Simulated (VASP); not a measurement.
# SnIr3 (Pm-3n) in VASP: single point with r2SCAN

Aim: the single point of SnIr3 with r2SCAN.

All numbers are computed with VASP 6.6.1; they aren't measurements. Logs are shortened: lines on timing, memory, paths and dates and some standing lists are left out, and cuts for length are marked.

### Step 1. Starting point

It takes space group Pm-3n (No. 223, cubic). The conventional cell has a = 5.389 Å, b = 5.389 Å, c = 5.389 Å, α = 90.00°, β = 90.00°, γ = 90.00°. Sn (site symmetry m-3) is surrounded by 12 Ir at 3.01 Å. Ir (site symmetry -4m2) is surrounded by 2 Ir at 2.69 Å and 4 Sn at 3.01 Å.

The cell was built by a generator and needn't be a form met in nature.

### Step 2. Single point, r2SCAN

File POSCAR:

```
SnIr3
1.0
    5.3888861800      0.0000000000      0.0000000000
    0.0000000000      5.3888861800      0.0000000000
    0.0000000000      0.0000000000      5.3888861800
Sn Ir
2 6
Direct
    0.0000000000      0.0000000000      0.0000000000
    0.5000000000      0.5000000000      0.5000000000
    0.2500000000      0.0000000000      0.5000000000
    0.5000000000      0.7500000000      0.0000000000
    0.7500000000      0.0000000000      0.5000000000
    0.5000000000      0.2500000000      0.0000000000
    0.0000000000      0.5000000000      0.7500000000
    0.0000000000      0.5000000000      0.2500000000
```

File INCAR.step1:

```
SYSTEM = SnIr3
PREC = Accurate ; ENCUT = 520
ISMEAR = -5 ; SIGMA = 0.0109
LREAL = .FALSE. ; LASPH = .TRUE.
NELM = 100 ; LMAXMIX = 4
GGA = PE ; ALGO = Normal
EDIFF = 1E-4 ; LWAVE = .TRUE.
LCHARG = .FALSE.
```

File INCAR.step2:

```
SYSTEM = SnIr3
PREC = Accurate ; ENCUT = 520
EDIFF = 1E-6 ; ISMEAR = 0
SIGMA = 0.0109 ; LREAL = .FALSE.
LASPH = .TRUE. ; NELM = 100
ALGO = Normal ; ISIF = 2
LWAVE = .FALSE. ; LCHARG = .FALSE.
LMAXMIX = 4 ; METAGGA = R2SCAN
LMIXTAU = .TRUE. ; LORBIT = 11
ISTART = 1
```

File KPOINTS:

```
regular mesh
0
G
  5 5 5
  0 0 0
```

Potentials or basis: VASP PAW PBE potentials, release 64 (Sn_d, Ir).

On the command line:

```console
> cat potpaw_PBE.64/Sn_d/POTCAR potpaw_PBE.64/Ir/POTCAR > POTCAR
> cp INCAR.step1 INCAR
> mpirun -np 1 vasp_std > vasp.out
> cp INCAR.step2 INCAR
> mpirun -np 1 vasp_std > vasp.out
```

OUTCAR:

```text
SYSTEM = SnIr3
   PREC = Accurate
   ENCUT = 520
   EDIFF = 1E-6
   ISMEAR = 0
   LREAL = .FALSE.
   LASPH = .TRUE.
   NELM = 100
   ISIF = 2
   METAGGA = R2SCAN
   LORBIT = 11
   ISTART = 1

 ion  position               nearest neighbor table
   1  0.000  0.000  0.000-   3 3.01   4 3.01   5 3.01   6 3.01   7 3.01   8 3.01   3 3.01   5 3.01
                             7 3.01   8 3.01   4 3.01   6 3.01
   2  0.500  0.500  0.500-   3 3.01   4 3.01   5 3.01   6 3.01   7 3.01   8 3.01   4 3.01   6 3.01
                             3 3.01   5 3.01   7 3.01   8 3.01
   3  0.250  0.000  0.500-   5 2.69   5 2.69   1 3.01   1 3.01   2 3.01   2 3.01   8 3.30   4 3.30
                             4 3.30   6 3.30   6 3.30   7 3.30   8 3.30   7 3.30
   4  0.500  0.750  0.000-   6 2.69   6 2.69   1 3.01   2 3.01   2 3.01   1 3.01   8 3.30   5 3.30
                             3 3.30   5 3.30   3 3.30   7 3.30   7 3.30   8 3.30
   5  0.750  0.000  0.500-   3 2.69   3 2.69   1 3.01   1 3.01   2 3.01   2 3.01   8 3.30   4 3.30
                             4 3.30   6 3.30   6 3.30   7 3.30   8 3.30   7 3.30
   6  0.500  0.250  0.000-   4 2.69   4 2.69   1 3.01   2 3.01   2 3.01   1 3.01   8 3.30   3 3.30
                             3 3.30   5 3.30   5 3.30   7 3.30   7 3.30   8 3.30
   7  0.000  0.500  0.750-   8 2.69   8 2.69   1 3.01   2 3.01   1 3.01   2 3.01   3 3.30   4 3.30
                             5 3.30   3 3.30   5 3.30   6 3.30   4 3.30   6 3.30
   8  0.000  0.500  0.250-   7 2.69   7 2.69   1 3.01   2 3.01   1 3.01   2 3.01   3 3.30   4 3.30
                             5 3.30   3 3.30   5 3.30   6 3.30   4 3.30   6 3.30

  LATTYP: Found a simple cubic cell.
 ALAT       =     5.3888861800

  Lattice vectors:

 A1 = (   5.3888861800,   0.0000000000,   0.0000000000)
 A2 = (   0.0000000000,   5.3888861800,   0.0000000000)
 A3 = (   0.0000000000,   0.0000000000,   5.3888861800)

Analysis of symmetry for initial positions (statically):
=====================================================================
 Subroutine PRICEL returns:
 Original cell was already a primitive cell.

 Routine SETGRP: Setting up the symmetry group for a
 simple cubic supercell.

 Subroutine GETGRP returns: Found 48 space group operations
 (whereof 24 operations were pure point group operations)
 out of a pool of 48 trial point group operations.

The static configuration has the point symmetry T_h .
 The point group associated with its full space group is O_h .

Analysis of symmetry for dynamics (positions and initial velocities):
=====================================================================
 Subroutine PRICEL returns:
 Original cell was already a primitive cell.

 Routine SETGRP: Setting up the symmetry group for a
 simple cubic supercell.

 Subroutine GETGRP returns: Found 48 space group operations
 (whereof 24 operations were pure point group operations)
 out of a pool of 48 trial point group operations.

The dynamic configuration has the point symmetry T_h .
 The point group associated with its full space group is O_h .

 Subroutine INISYM returns: Found 48 space group operations
 (whereof 24 operations are pure point group operations),
 and found     1 'primitive' translations

----------------------------------------------------------------------------------------

                                     Primitive cell

  volume of cell :     156.4938

  direct lattice vectors                    reciprocal lattice vectors
     5.388886180  0.000000000  0.000000000     0.185567104  0.000000000  0.000000000
     0.000000000  5.388886180  0.000000000     0.000000000  0.185567104  0.000000000
     0.000000000  0.000000000  5.388886180     0.000000000  0.000000000  0.185567104

  length of vectors
     5.388886180  5.388886180  5.388886180     0.185567104  0.185567104  0.185567104

  position of ions in fractional coordinates (direct lattice)
     0.000000000  0.000000000  0.000000000
     0.500000000  0.500000000  0.500000000
     0.250000000  0.000000000  0.500000000
     0.500000000  0.750000000  0.000000000
     0.750000000  0.000000000  0.500000000
     0.500000000  0.250000000  0.000000000
     0.000000000  0.500000000  0.750000000
     0.000000000  0.500000000  0.250000000

  ion indices of the primitive-cell ions
   primitive index   ion index
                 1           1
                 2           2
                 3           3
                 4           4
                 5           5
                 6           6
                 7           7
                 8           8

----------------------------------------------------------------------------------------

 KPOINTS: regular mesh

Automatic generation of k-mesh.
 Grid dimensions read from file:
 generate k-points for:    5    5    5

 Generating k-lattice:

  Cartesian coordinates                     Fractional coordinates (reciprocal lattice)
     0.037113421  0.000000000  0.000000000     0.200000000  0.000000000  0.000000000
     0.000000000  0.037113421  0.000000000     0.000000000  0.200000000  0.000000000
     0.000000000  0.000000000  0.037113421     0.000000000  0.000000000  0.200000000

  Length of vectors
     0.037113421  0.037113421  0.037113421

  Shift w.r.t. Gamma in fractional coordinates (k-lattice)
     0.000000000  0.000000000  0.000000000

 Subroutine IBZKPT returns following result:
 ===========================================

 Found     10 irreducible k-points:

 Following reciprocal coordinates:
            Coordinates               Weight
  0.000000  0.000000  0.000000      1.000000
  0.200000  0.000000  0.000000      6.000000
  0.400000  0.000000  0.000000      6.000000
  0.200000  0.200000  0.000000     12.000000
  0.400000  0.200000  0.000000     24.000000
  0.400000  0.400000  0.000000     12.000000
  0.200000  0.200000  0.200000      8.000000
  0.400000  0.200000  0.200000     24.000000
  0.400000  0.400000  0.200000     24.000000
  0.400000  0.400000  0.400000      8.000000
   k-points           NKPTS =     10   k-points in BZ     NKDIM =     10   number of bands    NBANDS=     49
   number of dos      NEDOS =    301   number of ions     NIONS =      8
   total plane-waves  NPLWV =  64000
   dimension x,y,z NGX =    40 NGY =   40 NGZ =   40
   dimension x,y,z NGXF=    80 NGYF=   80 NGZF=   80
   ions per type =               2   6
   NGX,Y,Z   is equivalent  to a cutoff of  12.34, 12.34, 12.34 a.u.
   NGXF,Y,Z  is equivalent  to a cutoff of  24.68, 24.68, 24.68 a.u.
 SYSTEM =  SnIr3
   PREC   = accura    normal or accurate (medium, high low for compatibility)
   ISTART =      1    job   : 0-new  1-cont  2-samecut
   ICHARG =      0    charge: 1-file 2-atom 10-const
   ISPIN  =      1    spin polarized calculation?
   LNONCOLLINEAR =      F non collinear calculations
   LSORBIT =      F    spin-orbit coupling
   LASPH  =      T    aspherical Exc in radial PAW
   ENCUT  =  520.0 eV  38.22 Ry    6.18 a.u.  10.02 10.02 10.02*2*pi/ulx,y,z
   NELM   =    100;   NELMIN=  2; NELMDL=  0     # of ELM steps
   EDIFF  = 0.1E-05   stopping-criterion for ELM
   LREAL  =      F    real-space projection
   EDIFFG = 0.1E-04   stopping-criterion for IOM
   NSW    =      0    number of steps for IOM
   IBRION =     -1    ionic relax: 0-MD 1-quasi-New 2-CG
   NFREE  =      0    steps in history (QN), initial steepest desc. (CG)
   ISIF   =      2    stress and relaxation
   ISYM   =      2    0-nonsym 1-usesym 2-fastsym
   POTIM  = 0.5000    time-step for ionic-motion
   TEBEG  =    0.0;   TEEND  =   0.0 temperature during run
   PSTRESS=    0.0 pullay stress
   NELECT =      82.0000    total number of electrons
   NUPDOWN=      -1.0000    fix difference up-down
   EMIN   =  10.00;   EMAX   =-10.00  energy-range for DOS
   EFERMI =   0.00;   METHOD = LEGACY
   ISMEAR =     0;   SIGMA  =   0.01  broadening in eV -4-tet -1-fermi 0-gaus
   EFERMI_NEDOS =   21; number of points for ismear=-14 and -15
   IALGO  =     38    algorithm
   IMIX   =      4    mixing-type and parameters
     AMIX     =   0.40;   BMIX     =  1.00
     AMIX_MAG =   1.60;   BMIX_MAG =  1.00
  volume/ion in A,a.u.               =      19.56       132.01
  Fermi-wavevector in a.u.,A,eV,Ry     =   1.319817  2.494093 23.700224  1.741917
  Thomas-Fermi vector in A             =   2.449688
   LORBIT       =     11    0 simple, 1 ext, 2 COOP (PROOUT), +10 PAW based schemes
   METAGGA = R2SCAN    functional components
   LHFCALC =     F    Hartree Fock is set to
   AEXX    =    0.0000 exact exchange contribution
   IVDW    =     0    specifies the selected vdW correction
   LEPSILON=     F    determine dielectric tensor
   LRPA    =     F    only Hartree local field effects (RPA)
 non-spin polarized calculation
 Gauss-broadening in eV      SIGMA  =   0.01
  energy-cutoff  :      520.00
  volume of cell :      156.49
 maximum number of plane-waves:      4231
   NGX = 21   NGY = 21   NGZ = 21

 number of electron      82.0000018 magnetization

 Free energy of the ion-electron system (eV)
  ---------------------------------------------------
  ext. energy  EPLUGINS =         0.00000000
  ---------------------------------------------------
  free energy    TOTEN  =      -355.83761357 eV

  energy without entropy =     -355.83577286  energy(sigma->0) =     -355.83669321

 E-fermi :   7.1693     XC(G=0): -13.1236

 val. band max:        7.1652458731   @ k =   0.2000   0.0000   0.0000
 cond. band min:       7.1718471557   @ k =   0.4000   0.4000   0.0000
 fundamental gap:      0.0066012826
 Fermi energy:         7.1692659449

 k-point     1 :       0.0000    0.0000    0.0000
  band No.  band energies     occupation
      1     -15.0525      2.00000
      2     -15.0525      2.00000
      3     -15.0470      2.00000
      4     -15.0470      2.00000
      5     -15.0405      2.00000
      6     -15.0405      2.00000
[... 41 lines left out ...]
     48       8.8605      0.00000
     49      11.4589      0.00000

 k-point     2 :       0.2000    0.0000    0.0000
  band No.  band energies     occupation
      1     -15.0520      2.00000
      2     -15.0516      2.00000
      3     -15.0473      2.00000
      4     -15.0470      2.00000
      5     -15.0405      2.00000
      6     -15.0405      2.00000
[... 41 lines left out ...]
     48       9.9862      0.00000
     49      10.7249      0.00000

 k-point     3 :       0.4000    0.0000    0.0000
  band No.  band energies     occupation
      1     -15.0507      2.00000
      2     -15.0500      2.00000
      3     -15.0481      2.00000
      4     -15.0475      2.00000
      5     -15.0409      2.00000
      6     -15.0409      2.00000
[... 41 lines left out ...]
     48       9.4652      0.00000
     49      10.6536      0.00000

 k-point     4 :       0.2000    0.2000    0.0000
  band No.  band energies     occupation
      1     -15.0513      2.00000
      2     -15.0510      2.00000
      3     -15.0475      2.00000
      4     -15.0473      2.00000
      5     -15.0416      2.00000
      6     -15.0405      2.00000
[... 249 lines left out ...]
     48      10.0575      0.00000
     49      10.5775      0.00000

 k-point     9 :       0.4000    0.4000    0.2000
  band No.  band energies     occupation
      1     -15.0490      2.00000
      2     -15.0489      2.00000
      3     -15.0476      2.00000
      4     -15.0475      2.00000
      5     -15.0444      2.00000
      6     -15.0412      2.00000
[... 41 lines left out ...]
     48       8.9841      0.00000
     49      10.8893      0.00000

 k-point    10 :       0.4000    0.4000    0.4000
  band No.  band energies     occupation
      1     -15.0478      2.00000
      2     -15.0478      2.00000
      3     -15.0477      2.00000
      4     -15.0477      2.00000
      5     -15.0428      2.00000
      6     -15.0419      2.00000
[... 41 lines left out ...]
     48       8.0494      0.00000
     49      12.2726      0.00000

------------------------ aborting loop because EDIFF is reached ----------------------------------------

  FORCE on cell =-STRESS in cart. coord.  units (eV):
  Direction    XX          YY          ZZ          XY          YZ          ZX
  --------------------------------------------------------------------------------------
  -------------------------------------------------------------------------------------
  Total      -28.4084834    -28.4084834    -28.4084834     -0.0000000      0.0000000      0.0000000
  in kB     -290.8449980   -290.8449980   -290.8449980     -0.0000000      0.0000000      0.0000000
  external PRESSURE =    -290.8449980 kB  Pullay stress =       0.0000000 kB

 VOLUME and BASIS-vectors are now :
 -----------------------------------------------------------------------------
  energy-cutoff  :      520.00
  volume of cell :      156.49
      direct lattice vectors                 reciprocal lattice vectors
     5.388886180  0.000000000  0.000000000     0.185567104  0.000000000  0.000000000
     0.000000000  5.388886180  0.000000000     0.000000000  0.185567104  0.000000000
     0.000000000  0.000000000  5.388886180     0.000000000  0.000000000  0.185567104

 POSITION                                       TOTAL-FORCE (eV/Angst)
 -----------------------------------------------------------------------------------
      0.00000      0.00000      0.00000         0.000000      0.000000      0.000000
      2.69444      2.69444      2.69444         0.000000      0.000000      0.000000
      1.34722      0.00000      2.69444         0.000000      0.000000      0.000000
      2.69444      4.04166      0.00000         0.000000      0.000000      0.000000
      4.04166      0.00000      2.69444        -0.000000     -0.000000     -0.000000
      2.69444      1.34722      0.00000        -0.000000     -0.000000     -0.000000
      0.00000      2.69444      4.04166         0.000000     -0.000000      0.000000
      0.00000      2.69444      1.34722         0.000000      0.000000     -0.000000
 -----------------------------------------------------------------------------------
    total drift:                               -0.000000      0.000000     -0.000000

  FREE ENERGIE OF THE ION-ELECTRON SYSTEM (eV)
  ---------------------------------------------------
  free  energy   TOTEN  =      -355.8376135671 eV

  energy  without entropy=     -355.8357728573  energy(sigma->0) =     -355.83669321

 total charge

# of ion       s       p       d       tot
------------------------------------------
    1        0.983   1.062  10.066  12.111
    2        0.983   1.062  10.066  12.111
    3        0.506   0.391   6.951   7.848
    4        0.506   0.391   6.951   7.848
    5        0.506   0.391   6.951   7.848
    6        0.506   0.391   6.951   7.848
    7        0.506   0.391   6.951   7.848
    8        0.506   0.391   6.951   7.848
--------------------------------------------------
tot          5.003   4.467  61.839  71.309
```

Wall time 3.6 min (1 thread of Intel Xeon Platinum 8488C (Sapphire Rapids), shared host); peak memory 0.28 GiB.

What came out:

```
Free energy                                           : -355.8376 eV
Pressure                                              : -29.1 GPa
Band gap on the k mesh                                : none (metal or under the smearing width)
Valence electrons inside the program's atomic spheres : Sn 12.11; Ir 7.85
```

Levels at points of the mesh, in eV from the Fermi level:
| k point | band 38 | band 39 | band 40 | band 41 | band 42 | band 43 | band 44 | band 45 |
| --- | --- | --- | --- | --- | --- | --- | --- | --- |
| (0.00, 0.00, 0.00) | 0.02 | 0.05 | 0.05 | 0.05 | 0.29 | 0.29 | 0.85 | 1.10 |

Caveat: the pressure on the cell as given is tens of GPa; the PAW data sets were made with another functional, which shifts forces and pressure a little. The run has no spin-orbit coupling, so splittings on Ir are missing.
